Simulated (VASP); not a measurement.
These are PBEsol GGA, VASP's PBE PAW potentials (set 64) (plane waves; VASP) values and carry that method's errors.

VASP input:

File POSCAR:
```
CdI2
1.0
  1.7094255676  -2.9608466439   0.0000000000
  1.7094255676   2.9608466439   0.0000000000
  0.0000000000   0.0000000000   6.1083931649
Cd I
1 2
Direct
  0.0000000000   0.0000000000   0.0000000000
  0.3333330000   0.6666670000   0.3017394118
  0.6666670000   0.3333330000   0.6982605882
```

File KPOINTS:
```
Regular mesh
0
gamma
10 10 5
```

**INCAR**
```
SYSTEM = CdI2
PREC = Accurate
ENCUT = 500
EDIFF = 1E-6
NELM = 100
ALGO = Normal
LREAL = .FALSE.
LASPH = .TRUE.
ISMEAR = 1
SIGMA = 0.1
GGA = PS
LMAXMIX = 4
LWAVE = .FALSE.
LCHARG = .FALSE.
IBRION = 2
ISIF = 3
NSW = 40
EDIFFG = -0.02
PSTRESS = 450
```

POTCAR, in this order: Cd I (PBE.64 set). Program: vasp_std.

Output

OSZICAR:
```
       N       E                     dE             d eps       ncg     rms          rms(c)
DAV:   1     0.171869133002E+03    0.17187E+03   -0.12735E+04  2020   0.137E+03
DAV:   2     0.511756393598E+01   -0.16675E+03   -0.16336E+03  2363   0.305E+02
DAV:   3    -0.291584788470E+01   -0.80334E+01   -0.79815E+01  2346   0.673E+01
DAV:   4    -0.300306135749E+01   -0.87213E-01   -0.87152E-01  2492   0.682E+00
DAV:   5    -0.300451941038E+01   -0.14581E-02   -0.14580E-02  2458   0.806E-01    0.199E+01
DAV:   6    -0.273675581609E+01    0.26776E+00   -0.76370E-01  2335   0.137E+01    0.136E+01
DAV:   7    -0.271952294363E+01    0.17233E-01   -0.37664E-01  2152   0.471E+00    0.115E+00
DAV:   8    -0.271258442600E+01    0.69385E-02   -0.47724E-02  2135   0.318E+00    0.795E-01
DAV:   9    -0.271204964468E+01    0.53478E-03   -0.46962E-03  2279   0.448E-01    0.303E-01
DAV:  10    -0.271203201046E+01    0.17634E-04   -0.21281E-04  2527   0.165E-01    0.851E-02
DAV:  11    -0.271202774515E+01    0.42653E-05   -0.33966E-05  2157   0.473E-02    0.120E-02
DAV:  12    -0.271202852199E+01   -0.77685E-06   -0.27339E-06  2168   0.139E-02
   1 F= 0.14654980E+02 E0= 0.14655102E+02  d E =0.146550E+02
       N       E                     dE             d eps       ncg     rms          rms(c)
DAV:   1    -0.283159112166E+01   -0.11956E+00   -0.20843E-01  2144   0.523E+00    0.693E-01
DAV:   2    -0.282509210907E+01    0.64990E-02   -0.17603E-02  2195   0.217E+00    0.251E-01
DAV:   3    -0.282414207764E+01    0.95003E-03   -0.20619E-03  2347   0.485E-01    0.205E-01
DAV:   4    -0.282392791522E+01    0.21416E-03   -0.46219E-04  2034   0.151E-01    0.681E-02
DAV:   5    -0.282391680519E+01    0.11110E-04   -0.64816E-05  2396   0.128E-01    0.591E-02
DAV:   6    -0.282391646468E+01    0.34051E-06   -0.91991E-06  2126   0.296E-02
   2 F= 0.14654890E+02 E0= 0.14655027E+02  d E =-.895915E-04
       N       E                     dE             d eps       ncg     rms          rms(c)
DAV:   1    -0.277320765124E+01    0.50709E-01   -0.46314E-02  2144   0.245E+00    0.323E-01
DAV:   2    -0.277173902051E+01    0.14686E-02   -0.39557E-03  2193   0.104E+00    0.116E-01
DAV:   3    -0.277152914328E+01    0.20988E-03   -0.47563E-04  2347   0.230E-01    0.939E-02
DAV:   4    -0.277149030605E+01    0.38837E-04   -0.10371E-04  2031   0.747E-02    0.318E-02
DAV:   5    -0.277148853846E+01    0.17676E-05   -0.13778E-05  2376   0.593E-02    0.286E-02
DAV:   6    -0.277148908312E+01   -0.54466E-06   -0.17026E-06  1084   0.127E-02
   3 F= 0.14654532E+02 E0= 0.14654664E+02  d E =-.448289E-03
       N       E                     dE             d eps       ncg     rms          rms(c)
DAV:   1    -0.276341135189E+01    0.80772E-02   -0.60725E-02  2165   0.185E+00    0.213E-01
DAV:   2    -0.276308844671E+01    0.32291E-03   -0.16279E-03  2280   0.381E-01    0.153E-01
DAV:   3    -0.276291542549E+01    0.17302E-03   -0.14795E-04  2374   0.114E-01    0.662E-02
DAV:   4    -0.276288703851E+01    0.28387E-04   -0.43485E-05  2276   0.586E-02    0.122E-02
DAV:   5    -0.276288724837E+01   -0.20985E-06   -0.28867E-06  1893   0.175E-02
   4 F= 0.14654145E+02 E0= 0.14654282E+02  d E =-.387255E-03
       N       E                     dE             d eps       ncg     rms          rms(c)
DAV:   1    -0.276399511357E+01   -0.11081E-02   -0.88493E-04  2172   0.224E-01    0.256E-02
DAV:   2    -0.276399003748E+01    0.50761E-05   -0.24275E-05  2282   0.475E-02    0.189E-02
DAV:   3    -0.276398724606E+01    0.27914E-05   -0.21140E-06  1413   0.140E-02    0.811E-03
DAV:   4    -0.276398667567E+01    0.57039E-06   -0.83736E-07  1017   0.824E-03
   5 F= 0.14654137E+02 E0= 0.14654275E+02  d E =-.394411E-03
```

OUTCAR:
```
------------------------ aborting loop because EDIFF is reached ----------------------------------------
  FORCE on cell =-STRESS in cart. coord.  units (eV):
  Direction    XX          YY          ZZ          XY          YZ          ZX
  --------------------------------------------------------------------------------------
  Total       17.4454568     17.4462798     17.3846254     -0.0000000      0.0000000      0.0000000
  in kB      450.7061473    450.7274087    449.1345572     -0.0000000      0.0000000      0.0000000
  external PRESSURE =       0.1893711 kB  Pullay stress =     450.0000000 kB
  volume of cell :       62.02
      direct lattice vectors                 reciprocal lattice vectors
     1.713435204 -2.967826828 -0.000000000     0.291811443 -0.168473442  0.000000000
     1.713435204  2.967826828  0.000000000     0.291811443  0.168473442 -0.000000000
    -0.000000000  0.000000000  6.097660067     0.000000000 -0.000000000  0.163997335
  FREE ENERGIE OF THE ION-ELECTRON SYSTEM (eV)
  ---------------------------------------------------
  free  energy   TOTEN  =        -2.7639866757 eV

  energy  without entropy=       -2.7635739541  energy(sigma->0) =       -2.76384910
  enthalpy is  TOTEN    =        14.6541373544 eV   P V=       17.4181240300

 reached required accuracy - stopping structural energy minimisation
```
(Selected blocks of OUTCAR.)

**CONTCAR**
```
CdI2
   1.00000000000000
     1.7134352043427774   -2.9678268281819356   -0.0000000000000000
     1.7134352043427774    2.9678268281819356    0.0000000000000000
    -0.0000000000000000    0.0000000000000000    6.0976600667965357
  Cd              I
     1     2
Direct
     0.0000000000000000    0.0000000000000000    0.0000000000000000
     0.3333330000000032    0.6666669999999968    0.3008315421871373
     0.6666669999999968    0.3333330000000032    0.6991684578128626
```

File OUTCAR:
```
 val. band max:        9.9644493198   @ k =   0.1000   0.0000   0.2000

 cond. band min:      10.0052313341   @ k =   0.0000   0.0000   0.4000


 Fermi energy:         9.9685680738

 k-point     1 :       0.0000    0.0000    0.0000
  band No.  band energies     occupation
      1      -7.1387      2.00000
      2      -4.8045      2.00000
      3      -0.5685      2.00000
      4      -0.2264      2.00000
      5      -0.2263      2.00000
      6       0.1321      2.00000
      7       0.1322      2.00000
      8       0.9500      2.00000
      9       8.3936      2.00000
     10       9.0227      2.00000
     11       9.0227      2.00000
     12       9.4564      2.00000
     13       9.4564      2.00000
     14      12.4329      0.00000
     15      13.9971      0.00000
     16      16.3869      0.00000
     17      16.3874      0.00000

 k-point     2 :       0.1000    0.0000    0.0000
  band No.  band energies     occupation
      1      -6.9932      2.00000
      2      -4.7353      2.00000
      3      -0.4817      2.00000
      4      -0.2140      2.00000
      5      -0.1939      2.00000
      6       0.1226      2.00000
      7       0.1323      2.00000
      8       1.0451      2.00000
      9       7.4069      2.00000
     10       8.4424      2.00000
     11       8.4517      2.00000
     12       9.1618      2.00000
     13       9.6845      2.00044
     14      12.8323      0.00000
     15      14.6528      0.00000
     16      15.5629      0.00000
     17      16.6314      0.00000

 k-point     3 :       0.2000    0.0000    0.0000
  band No.  band energies     occupation
      1      -6.5687      2.00000
      2      -4.5526      2.00000
      3      -0.3577      2.00000
      4      -0.1391      2.00000
      5      -0.1180      2.00000
      6       0.1154      2.00000
      7       0.1676      2.00000
      8       1.3822      2.00000
      9       5.4428      2.00000
     10       6.9979      2.00000
     11       7.6028      2.00000
...
```

Without a dispersion term in the relaxation, distances and binding between the weakly bound layers, chains or molecules are unreliable, and so is what depends on them. Unless said otherwise, spin-orbit coupling is left out, though it shifts the bands of the heavy elements here.

The compound is CdI2 in the 1T layered structure. This run relaxes it under an external pressure of 45 GPa. Symmetry was kept, so distortions that lower it aren't found.
